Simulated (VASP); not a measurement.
VASP runs on a distorted cell of La (dhcp) share one base input (PBE GGA, plane waves, VASP's PBE PAW potentials (set 64)) and change the settings named in each case.

INCAR:
```
SYSTEM = La
PREC = Accurate; ENCUT = 400; LREAL = .FALSE.
LASPH = .TRUE.
EDIFF = 1E-6; NELM = 100; ALGO = Normal
LMAXMIX = 6
ISMEAR = 1; SIGMA = 0.1
GGA = PE
ISIF = 2
LWAVE = .FALSE.; LCHARG = .FALSE.
```

**POSCAR**
```
La
1.0
  1.9405930000  -3.2402980000   0.0000000000
  1.9405930000   3.2402980000   0.0000000000
  0.0000000000   0.0000000000  12.0553800000
La
4
direct
  0.0000000000   0.0000000000   0.5000000000
  0.0000000000   0.0000000000   0.0000000000
  0.3333330000   0.6666670000   0.2500000000
  0.6897900000   0.3564560000   0.7500000000
```

**KPOINTS**
```
Automatic mesh
0
Gamma
8 8 3
0 0 0
```

POTCAR, in this order: La (PBE.64 set). Program: vasp_std.

```csv
change,E(σ→0) (eV/atom),pressure (GPa),largest force (eV/Å),−TS (eV),irreducible k-points
base run,-4.8805,-0.49,0.043,0.0000,68
"KGAMMA = .FALSE., KSPACING = 0.3, KPOINTS file removed",-4.8829,-0.49,0.059,-0.0060,25
"KGAMMA = .TRUE., KSPACING = 0.8, KPOINTS file removed",-4.9567,-2.73,0.087,-0.0073,5
"KGAMMA = .FALSE., KSPACING = 0.5, KPOINTS file removed",-4.8997,-0.68,0.095,-0.0044,8
"KGAMMA = .FALSE., KSPACING = 0.25, KPOINTS file removed",-4.8806,-0.44,0.044,0.0016,64
"KGAMMA = .TRUE., KSPACING = 0.4, KPOINTS file removed",-4.8530,-0.31,0.037,-0.0078,26
```

Left out are runs that ran out of time, are held back, or changed the cell or the kind of run, fixed moments of cells without a moment, rows past the twelfth, gaps on odd meshes, pressures of charged cells and columns that move by less than the noise.

The cell is a distorted form of dhcp La: its hexagonal layers are sheared and the fourth atom is moved off its ideal site. It was not relaxed, so the energies, forces and pressures are those of the distorted cell, not of ideal dhcp La.
